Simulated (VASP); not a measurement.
Calculation: PBE GGA, VASP's PBE PAW potentials (set 64) (plane waves; VASP).

The input files of a VASP run:

### KPOINTS
```
Automatic mesh
0
G
  4 3 1
```

### INCAR
```
SYSTEM = RbBr(110) slab
SIGMA = 0.05   ! width (eV)
LDIPOL = .TRUE.
GGA = PE
ISMEAR = 0   ! Gaussian
NELMIN = 4
LMAXMIX = 4   ! l cut-off of mixed one-centre charges
LCHARG = .FALSE.
LREAL = .FALSE.   ! projection in real space or not
DIPOL = 0.5 0.5 0.5
ALGO = Normal
EDIFFG = -0.03
ISIF = 2   ! forces and stress, cell fixed
LWAVE = .TRUE.
EDIFF = 1E-5   ! SCF stop (eV)
IBRION = 2   ! conjugate gradients
NSW = 50   ! most ionic steps
LASPH = .TRUE.
ENCUT = 400   ! plane-wave cut-off (eV)
PREC = Normal
IDIPOL = 3
NELM = 100   ! most electronic steps
```

POSCAR:
```
RbBr(110) slab
1.0
  4.9667633738   0.0000000000   0.0000000000
  0.0000000000   7.0240637240   0.0000000000
  0.0000000000   0.0000000000  25.2253916003
Rb Br
4 4
direct
  0.0000000000   0.0000000000   0.3523280000
  0.5000000000   0.5000000000   0.4507760000
  0.0000000000   0.0000000000   0.5492240000
  0.5000000000   0.5000000000   0.6476720000
  0.5000000000   0.0000000000   0.4507760000
  0.0000000000   0.5000000000   0.3523280000
  0.5000000000   0.0000000000   0.6476720000
  0.0000000000   0.5000000000   0.5492240000
```

POTCAR, in this order: Rb_sv Br (PBE.64 set). Program: vasp_std.

Output

**OSZICAR**
```
...
DAV:   1     0.530729379306E+03    0.53073E+03   -0.19851E+04   512   0.998E+02
DAV:   2     0.640171846499E+02   -0.46671E+03   -0.45532E+03   672   0.235E+02
DAV:   3    -0.226125833493E+02   -0.86630E+02   -0.86455E+02   598   0.100E+02
DAV:   4    -0.252722230323E+02   -0.26596E+01   -0.26567E+01   544   0.228E+01
DAV:   5    -0.253841559355E+02   -0.11193E+00   -0.11190E+00   768   0.346E+00    0.513E+00
DAV:   6    -0.239677936184E+02    0.14164E+01   -0.24573E+00   516   0.419E+00    0.349E+00
DAV:   7    -0.236345842345E+02    0.33321E+00   -0.11062E+00   568   0.299E+00    0.193E+00
DAV:   8    -0.235916629708E+02    0.42921E-01   -0.15439E-01   616   0.146E+00    0.370E-01
DAV:   9    -0.235798276595E+02    0.11835E-01   -0.35600E-02   544   0.567E-01    0.248E-01
DAV:  10    -0.235771870438E+02    0.26406E-02   -0.22939E-02   544   0.515E-01    0.106E-01
DAV:  11    -0.235796636492E+02   -0.24766E-02   -0.31295E-03   674   0.176E-01    0.733E-02
DAV:  12    -0.235825806570E+02   -0.29170E-02   -0.10491E-03   498   0.128E-01    0.334E-02
DAV:  13    -0.235836637231E+02   -0.10831E-02   -0.63678E-04   486   0.752E-02    0.192E-02
DAV:  14    -0.235845460519E+02   -0.88233E-03   -0.19423E-04   492   0.444E-02    0.137E-02
DAV:  15    -0.235853513360E+02   -0.80528E-03   -0.98777E-05   450   0.314E-02    0.701E-03
DAV:  16    -0.235856829941E+02   -0.33166E-03   -0.37222E-05   426   0.176E-02    0.358E-03
DAV:  17    -0.235857656260E+02   -0.82632E-04   -0.75786E-06   348   0.780E-03    0.223E-03
DAV:  18    -0.235858670639E+02   -0.10144E-03   -0.19268E-05   372   0.928E-03    0.161E-03
DAV:  19    -0.235858991804E+02   -0.32116E-04   -0.19206E-06   330   0.390E-03    0.964E-04
DAV:  20    -0.235859318151E+02   -0.32635E-04   -0.16235E-06   324   0.273E-03    0.713E-04
DAV:  21    -0.235859471552E+02   -0.15340E-04   -0.89502E-07   318   0.188E-03    0.343E-04
DAV:  22    -0.235859558790E+02   -0.87238E-05   -0.67503E-07   300   0.162E-03
   1 F= -.23585956E+02 E0= -.23585956E+02  d E =-.235860E+02
       N       E                     dE             d eps       ncg     rms          rms(c)
DAV:   1    -0.235916646120E+02   -0.57175E-02   -0.70250E-01   486   0.329E+00    0.219E-01
DAV:   2    -0.235935629795E+02   -0.18984E-02   -0.20790E-02   522   0.635E-01    0.830E-02
DAV:   3    -0.235935907381E+02   -0.27759E-04   -0.10537E-03   642   0.109E-01    0.565E-02
DAV:   4    -0.235935779634E+02    0.12775E-04   -0.78194E-05   472   0.361E-02    0.318E-02
DAV:   5    -0.235935866878E+02   -0.87244E-05   -0.36903E-05   398   0.244E-02
   2 F= -.23593587E+02 E0= -.23593587E+02  d E =-.763081E-02
       N       E                     dE             d eps       ncg     rms          rms(c)
DAV:   1    -0.235950904156E+02   -0.15125E-02   -0.63197E+00   456   0.986E+00    0.669E-01
DAV:   2    -0.236123306370E+02   -0.17240E-01   -0.18863E-01   498   0.191E+00    0.251E-01
DAV:   3    -0.236125704044E+02   -0.23977E-03   -0.95334E-03   668   0.330E-01    0.171E-01
DAV:   4    -0.236124158884E+02    0.15452E-03   -0.72066E-04   498   0.112E-01    0.971E-02
DAV:   5    -0.236124712718E+02   -0.55383E-04   -0.34504E-04   518   0.721E-02    0.293E-02
DAV:   6    -0.236125428247E+02   -0.71553E-04   -0.49064E-05   510   0.255E-02    0.110E-02
DAV:   7    -0.236125609052E+02   -0.18080E-04   -0.39312E-06   324   0.779E-03    0.695E-03
DAV:   8    -0.236126059828E+02   -0.45078E-04   -0.14366E-05   342   0.113E-02    0.249E-03
DAV:   9    -0.236126193498E+02   -0.13367E-04   -0.29264E-06   330   0.550E-03    0.305E-03
DAV:  10    -0.236126330247E+02   -0.13675E-04   -0.31134E-06   306   0.462E-03    0.159E-03
DAV:  11    -0.236126389591E+02   -0.59344E-05   -0.14263E-06   324   0.320E-03
   3 F= -.23612639E+02 E0= -.23612639E+02  d E =-.266831E-01
       N       E                     dE             d eps       ncg     rms          rms(c)
DAV:   1    -0.235610647691E+02    0.51568E-01   -0.25263E+01   456   0.197E+01    0.140E+00
DAV:   2    -0.236319624543E+02   -0.70898E-01   -0.77803E-01   504   0.388E+00    0.529E-01
DAV:   3    -0.236327819456E+02   -0.81949E-03   -0.39702E-02   706   0.684E-01    0.360E-01
DAV:   4    -0.236320180032E+02    0.76394E-03   -0.27114E-03   504   0.225E-01    0.207E-01
DAV:   5    -0.236320617638E+02   -0.43761E-04   -0.16546E-03   530   0.160E-01    0.623E-02
DAV:   6    -0.236322140181E+02   -0.15225E-03   -0.20744E-04   568   0.543E-02    0.237E-02
DAV:   7    -0.236322530584E+02   -0.39040E-04   -0.26064E-05   432   0.168E-02    0.142E-02
DAV:   8    -0.236323381344E+02   -0.85076E-04   -0.25145E-05   388   0.170E-02    0.552E-03
DAV:   9    -0.236323888199E+02   -0.50686E-04   -0.11936E-05   342   0.114E-02    0.529E-03
DAV:  10    -0.236324288087E+02   -0.39989E-04   -0.15266E-05   384   0.103E-02    0.252E-03
DAV:  11    -0.236324333066E+02   -0.44979E-05   -0.12495E-06   336   0.404E-03
   4 F= -.23632433E+02 E0= -.23632433E+02  d E =-.464774E-01
       N       E                     dE             d eps       ncg     rms          rms(c)
DAV:   1    -0.236278059451E+02    0.46229E-02   -0.19965E+00   462   0.555E+00    0.377E-01
DAV:   2    -0.236332671617E+02   -0.54612E-02   -0.59611E-02   510   0.107E+00    0.145E-01
DAV:   3    -0.236333458882E+02   -0.78727E-04   -0.30012E-03   654   0.185E-01    0.986E-02
DAV:   4    -0.236333100265E+02    0.35862E-04   -0.24430E-04   514   0.644E-02    0.537E-02
DAV:   5    -0.236333401780E+02   -0.30151E-04   -0.10743E-04   514   0.403E-02    0.136E-02
DAV:   6    -0.236333639009E+02   -0.23723E-04   -0.11374E-05   328   0.136E-02    0.561E-03
DAV:   7    -0.236333746518E+02   -0.10751E-04   -0.36276E-06   324   0.672E-03    0.307E-03
DAV:   8    -0.236333913962E+02   -0.16744E-04   -0.48138E-06   288   0.705E-03    0.149E-03
DAV:   9    -0.236333971814E+02   -0.57852E-05   -0.21842E-06   324   0.423E-03
   5 F= -.23633397E+02 E0= -.23633397E+02  d E =-.474413E-01
       N       E                     dE             d eps       ncg     rms          rms(c)
DAV:   1    -0.236334351704E+02   -0.43774E-04   -0.39148E-01   456   0.245E+00    0.191E-01
DAV:   2    -0.236347185775E+02   -0.12834E-02   -0.14268E-02   504   0.493E-01    0.771E-02
DAV:   3    -0.236347009786E+02    0.17599E-04   -0.48436E-04   656   0.792E-02    0.561E-02
DAV:   4    -0.236346695450E+02    0.31434E-04   -0.83157E-05   474   0.342E-02    0.315E-02
DAV:   5    -0.236346642480E+02    0.52970E-05   -0.30915E-05   434   0.203E-02
   6 F= -.23634664E+02 E0= -.23634664E+02  d E =-.126707E-02
       N       E                     dE             d eps       ncg     rms          rms(c)
DAV:   1    -0.236271019461E+02    0.75676E-02   -0.28592E+00   456   0.661E+00    0.520E-01
DAV:   2    -0.236364735437E+02   -0.93716E-02   -0.10452E-01   486   0.133E+00    0.211E-01
DAV:   3    -0.236363291093E+02    0.14443E-03   -0.35263E-03   648   0.215E-01    0.153E-01
DAV:   4    -0.236360626229E+02    0.26649E-03   -0.62398E-04   554   0.943E-02    0.868E-02
DAV:   5    -0.236360016877E+02    0.60935E-04   -0.23487E-04   522   0.542E-02    0.261E-02
DAV:   6    -0.236359837258E+02    0.17962E-04   -0.26463E-05   394   0.194E-02    0.665E-03
DAV:   7    -0.236359749703E+02    0.87554E-05   -0.19492E-05   402   0.145E-02
   7 F= -.23635975E+02 E0= -.23635975E+02  d E =-.257779E-02
       N       E                     dE             d eps       ncg     rms          rms(c)
DAV:   1    -0.236350891752E+02    0.89455E-03   -0.58420E-01   492   0.259E+00    0.199E-01
DAV:   2    -0.236368216624E+02   -0.17325E-02   -0.18961E-02   518   0.514E-01    0.797E-02
DAV:   3    -0.236368381558E+02   -0.16493E-04   -0.71363E-04   554   0.781E-02    0.571E-02
DAV:   4    -0.236368234194E+02    0.14736E-04   -0.62123E-05   486   0.288E-02    0.342E-02
DAV:   5    -0.236368254738E+02   -0.20543E-05   -0.24684E-05   416   0.186E-02
   8 F= -.23636825E+02 E0= -.23636825E+02  d E =-.850503E-03
```

File OUTCAR:
```
------------------------ aborting loop because EDIFF is reached ----------------------------------------
  FORCE on cell =-STRESS in cart. coord.  units (eV):
  Direction    XX          YY          ZZ          XY          YZ          ZX
  --------------------------------------------------------------------------------------
  Total        0.9331673     -2.1685073     -0.2619009      0.0000000      0.0000000      0.0000000
  in kB        1.6989095     -3.9479499     -0.4768126      0.0000000      0.0000000      0.0000000
  external PRESSURE =      -0.9086177 kB  Pullay stress =       0.0000000 kB
  volume of cell :      880.03
      direct lattice vectors                 reciprocal lattice vectors
     4.966763374  0.000000000  0.000000000     0.201338362  0.000000000  0.000000000
     0.000000000  7.024063724  0.000000000     0.000000000  0.142367729  0.000000000
     0.000000000  0.000000000 25.225391600     0.000000000  0.000000000  0.039642596
 POSITION                                       TOTAL-FORCE (eV/Angst)
 -----------------------------------------------------------------------------------
      0.00000      0.00000      9.00686         0.000000      0.000000      0.028091
      2.48338      3.51203     11.26895         0.000000      0.000000      0.020784
      0.00000      0.00000     13.95644         0.000000      0.000000     -0.020784
      2.48338      3.51203     16.21853         0.000000      0.000000     -0.028091
      2.48338      0.00000     11.30676         0.000000      0.000000      0.013032
      0.00000      3.51203      8.94369         0.000000      0.000000     -0.012974
      2.48338      0.00000     16.28170         0.000000      0.000000      0.012974
      0.00000      3.51203     13.91863         0.000000      0.000000     -0.013032
 -----------------------------------------------------------------------------------
    total drift:                                0.000000      0.000000     -0.000000
  FREE ENERGIE OF THE ION-ELECTRON SYSTEM (eV)
  ---------------------------------------------------
  free  energy   TOTEN  =       -23.6368254738 eV

  energy  without entropy=      -23.6368254738  energy(sigma->0) =      -23.63682547

 reached required accuracy - stopping structural energy minimisation
```
(Selected blocks of OUTCAR.)

### CONTCAR
```
RbBr(110) slab
   1.00000000000000
     4.9667633738000001    0.0000000000000000    0.0000000000000000
     0.0000000000000000    7.0240637240000003    0.0000000000000000
     0.0000000000000000    0.0000000000000000   25.2253916003000001
  Rb              Br
     4     4
Direct
     0.0000000000000000    0.0000000000000000    0.3570553182356876
     0.5000000000000000    0.5000000000000000    0.4467303411102612
     0.0000000000000000    0.0000000000000000    0.5532696588897389
     0.5000000000000000    0.5000000000000000    0.6429446817643123
     0.5000000000000000    0.0000000000000000    0.4482292038241567
     0.0000000000000000    0.5000000000000000    0.3545511496463977
     0.5000000000000000    0.0000000000000000    0.6454488503536021
     0.0000000000000000    0.5000000000000000    0.5517707961758433
```

The cell is a thin slab with vacuum, built from RbBr (rock salt): (110) face.
